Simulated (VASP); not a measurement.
Data:

```cif
data_BN
_chemical_formula_sum 'B1 N1'
_space_group_name_H-M_alt 'P 1'
_space_group_IT_number 1
_cell_length_a 2.55488
_cell_length_b 2.55488
_cell_length_c 2.55488
_cell_angle_alpha 60.000
_cell_angle_beta 60.000
_cell_angle_gamma 60.000
loop_
_space_group_symop_operation_xyz
  'x, y, z'
loop_
_atom_site_label
_atom_site_type_symbol
_atom_site_fract_x
_atom_site_fract_y
_atom_site_fract_z
_atom_site_occupancy
B1 B 0.00000 0.00000 0.00000 1
N1 N 0.25000 0.25000 0.25000 1
```

Calculation: r2SCAN meta-GGA, VASP's PBE PAW potentials (set 64) (plane waves; VASP). Numerical set-up: 600 eV cut-off, 12×12×12 Γ-centred mesh, Gaussian smearing of 0.050 eV, potentials B N.

Each relaxation starts from this cell; other phases were not tried.

### Question
The cell is relaxed at 2 GPa. What happens?

### Answer
The volume per atom goes from 5.90 to 5.87 Å³ (-0.5 %), and the conventional cubic cell (the cell given above is the primitive one) becomes a = 3.6072 Å, b = 3.6072 Å, c = 3.6072 Å, α = 90.00°, β = 90.00°, γ = 90.00°, space group F-43m. The gap on the mesh goes from 4.98 to 4.98 eV.

### Question
The cell is relaxed at 5 GPa. What happens?

### Answer
The volume per atom goes from 5.90 to 5.82 Å³ (-1.2 %), and the conventional cubic cell becomes a = b = c = 3.598 Å, α = β = γ = 90.00°, space group F-43m. The gap on the mesh goes from 4.98 to 4.99 eV.

Failed runs are left out, and for metals the shear rows, which the mesh's noise covers.

The compound is BN in the zinc blende structure.
